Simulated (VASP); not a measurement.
Computed with PBE GGA with D3 dispersion (Becke-Johnson damping), VASP's PBE PAW potentials (set 64) (plane waves; VASP).

A VASP calculation is set up with these files.

INCAR:
```
! general
SYSTEM  =  AlB2
PREC    =  Accurate
ENCUT   =  520   ! plane-wave cut-off (eV)
LREAL   =  .FALSE.   ! projection in real space or not
LASPH   =  .TRUE.   ! aspherical one-centre terms

! electronic loop
EDIFF   =  1E-6   ! SCF stop (eV)
NELM    =  100   ! most electronic steps
ALGO    =  Normal

! smearing
ISMEAR  =  1   ! Methfessel-Paxton
SIGMA   =  0.1

! functional
GGA     =  PE   ! PBE
IVDW    =  12   ! D3, Becke-Johnson

! ions
IBRION  =  2
NSW     =  60
ISIF    =  3
EDIFFG  =  -0.02   ! ionic stop

! output
LWAVE   =  .FALSE.
LCHARG  =  .FALSE.
```

**KPOINTS**
```
Automatic mesh
0
Gamma
11 11 9
0 0 0
```

POSCAR:
```
AlB2
1
    1.4889987992    -2.5790211221    -0.0000000000
    1.4889987992     2.5790211221     0.0000000000
    0.0000000000    -0.0000000000     3.2622479564
Al B
1 2
Direct
  0.0000000000   0.0000000000   1.0000000000
  0.3333330000   0.6666670000   0.5000000000
  0.6666670000   0.3333330000   0.5000000000
```

POTCAR, in this order: Al B (PBE.64 set). Program: vasp_std.

The run wrote:

**OUTCAR**
```
 ion  position               nearest neighbor table
   1  0.000  0.000  0.000-   2 2.37   3 2.37   2 2.37   3 2.37   3 2.37   3 2.37   2 2.37   2 2.37
                             3 2.37   3 2.37   2 2.37   2 2.37
   2  0.333  0.667  0.500-   3 1.72   3 1.72   3 1.72   1 2.37   1 2.37   1 2.37   1 2.37   1 2.37
                             1 2.37
   3  0.667  0.333  0.500-   2 1.72   2 1.72   2 1.72   1 2.37   1 2.37   1 2.37   1 2.37   1 2.37
                             1 2.37
  LATTYP: Found a hexagonal cell.
 ALAT       =     2.9779972082
 C/A-ratio  =     1.0954503071
 Subroutine PRICEL returns:
 Original cell was already a primitive cell.
 Subroutine GETGRP returns: Found 24 space group operations
The static configuration has the point symmetry D_6h.
The dynamic configuration has the point symmetry D_6h.
 Subroutine INISYM returns: Found 24 space group operations
 Subroutine IBZKPT returns following result:
 Found     80 irreducible k-points:

 Following reciprocal coordinates:
            Coordinates               Weight
  0.000000  0.000000  0.000000      1.000000
  0.090909 -0.000000  0.000000      6.000000
  0.181818 -0.000000  0.000000      6.000000
  0.272727  0.000000  0.000000      6.000000
  0.363636  0.000000  0.000000      6.000000
  0.454545  0.000000  0.000000      6.000000
  0.090909  0.090909  0.000000      6.000000
  0.181818  0.090909  0.000000     12.000000
  0.272727  0.090909  0.000000     12.000000
  0.363636  0.090909  0.000000     12.000000
  0.454545  0.090909  0.000000      6.000000
  0.181818  0.181818  0.000000      6.000000
  0.272727  0.181818  0.000000     12.000000
  0.363636  0.181818  0.000000     12.000000
  0.272727  0.272727  0.000000      6.000000
  0.363636  0.272727  0.000000      6.000000
  0.000000  0.000000  0.111111      2.000000
  0.090909 -0.000000  0.111111     12.000000
  0.181818 -0.000000  0.111111     12.000000
...
```

File OSZICAR:
```
       N       E                     dE             d eps       ncg     rms          rms(c)
DAV:   1     0.786747125242E+01    0.78675E+01   -0.39805E+03  1320   0.880E+02
DAV:   2    -0.185557472696E+02   -0.26423E+02   -0.25594E+02  1840   0.128E+02
DAV:   3    -0.188989875303E+02   -0.34324E+00   -0.33702E+00  1744   0.171E+01
DAV:   4    -0.188999754867E+02   -0.98796E-03   -0.98380E-03  1984   0.802E-01
DAV:   5    -0.188999776330E+02   -0.21463E-05   -0.21407E-05  1776   0.160E-02    0.566E+00
DAV:   6    -0.174772039636E+02    0.14228E+01   -0.31053E+00  1488   0.105E+01    0.265E+00
DAV:   7    -0.172724996170E+02    0.20470E+00   -0.10091E+00  1728   0.597E+00    0.917E-01
DAV:   8    -0.172699120139E+02    0.25876E-02   -0.14961E-02  1512   0.135E+00    0.191E-01
DAV:   9    -0.172696930917E+02    0.21892E-03   -0.14275E-03  1768   0.241E-01    0.670E-02
DAV:  10    -0.172696949410E+02   -0.18493E-05   -0.25328E-05  1768   0.502E-02    0.226E-02
DAV:  11    -0.172696954693E+02   -0.52825E-06   -0.28730E-06  1648   0.146E-02
   1 F= -.18189534E+02 E0= -.18189427E+02  d E =-.181895E+02
       N       E                     dE             d eps       ncg     rms          rms(c)
DAV:   1    -0.172694248195E+02    0.27012E-03   -0.52279E-02  1808   0.201E+00    0.149E-01
DAV:   2    -0.172684746487E+02    0.95017E-03   -0.23290E-03  1720   0.345E-01    0.765E-02
DAV:   3    -0.172682830062E+02    0.19164E-03   -0.93940E-04  1672   0.191E-01    0.207E-02
DAV:   4    -0.172682771657E+02    0.58405E-05   -0.27153E-05  1536   0.449E-02    0.748E-03
DAV:   5    -0.172682767328E+02    0.43295E-06   -0.16939E-06  1416   0.931E-03
   2 F= -.18190623E+02 E0= -.18190438E+02  d E =-.108985E-02
       N       E                     dE             d eps       ncg     rms          rms(c)
DAV:   1    -0.172692747651E+02   -0.99760E-03   -0.43114E-03  1792   0.576E-01    0.440E-02
DAV:   2    -0.172691984737E+02    0.76291E-04   -0.18681E-04  1704   0.980E-02    0.233E-02
DAV:   3    -0.172691831400E+02    0.15334E-04   -0.77266E-05  1696   0.549E-02    0.630E-03
DAV:   4    -0.172691829071E+02    0.23295E-06   -0.23968E-06  1312   0.131E-02
   3 F= -.18190802E+02 E0= -.18190628E+02  d E =-.126798E-02
       N       E                     dE             d eps       ncg     rms          rms(c)
DAV:   1    -0.172664627946E+02    0.27203E-02   -0.14701E-03  1376   0.474E-01    0.266E-02
DAV:   2    -0.172664537158E+02    0.90788E-05   -0.20274E-05  1720   0.344E-02    0.145E-02
DAV:   3    -0.172664519139E+02    0.18019E-05   -0.77922E-06  1536   0.190E-02    0.312E-03
DAV:   4    -0.172664520503E+02   -0.13636E-06   -0.52700E-07   736   0.513E-03
   4 F= -.18190850E+02 E0= -.18190674E+02  d E =-.480457E-04
```

OUTCAR:
```
------------------------ aborting loop because EDIFF is reached ----------------------------------------
 Edisp (eV)   -0.92440
  FORCE on cell =-STRESS in cart. coord.  units (eV):
  Direction    XX          YY          ZZ          XY          YZ          ZX
  --------------------------------------------------------------------------------------
  Total       0.03683     0.03683     0.01935     0.00000     0.00000     0.00000
  in kB       2.36621     2.36621     1.24331     0.00000     0.00000     0.00000
  external pressure =        1.99 kB  Pullay stress =        0.00 kB
  volume of cell :       24.93
      direct lattice vectors                 reciprocal lattice vectors
     1.489928741 -2.580631828  0.000000000     0.335586519 -0.193751001  0.000000000
     1.489928741  2.580631828 -0.000000000     0.335586519  0.193751001  0.000000000
    -0.000000000 -0.000000000  3.242512806    -0.000000000  0.000000000  0.308402791
 POSITION                                       TOTAL-FORCE (eV/Angst)
 -----------------------------------------------------------------------------------
      0.00000     -0.00000      0.00000         0.000000     -0.000000      0.000000
      1.48993      0.86021      1.62126         0.000000      0.000000      0.000000
      1.48993     -0.86021      1.62126        -0.000000     -0.000000     -0.000000
 -----------------------------------------------------------------------------------
    total drift:                                0.000000     -0.000000      0.000000
  FREE ENERGIE OF THE ION-ELECTRON SYSTEM (eV)
  ---------------------------------------------------
  free  energy   TOTEN  =       -18.1908495976 eV

  energy  without entropy=      -18.1903217362  energy(sigma->0) =      -18.19067364

 reached required accuracy - stopping structural energy minimisation
```
(Selected blocks of OUTCAR.)

File CONTCAR:
```
AlB2
   1.00000000000000
     1.4899287413915356   -2.5806318283841638    0.0000000000000000
     1.4899287413915356    2.5806318283841638   -0.0000000000000000
    -0.0000000000000000   -0.0000000000000000    3.2425128061155455
  Al              B
     1     2
Direct
     0.0000000000000000    0.0000000000000000    0.0000000000000000
     0.3333330000000032    0.6666669999999968    0.5000000000000000
     0.6666669999999968    0.3333330000000032    0.5000000000000000
```

The compound is AlB2 in the AlB2 type structure. This run relaxes it. Symmetry was kept, so distortions that lower it aren't found. The start is the result of an earlier pass. The electron count is odd and the run is not spin-polarised, which forces a metal.
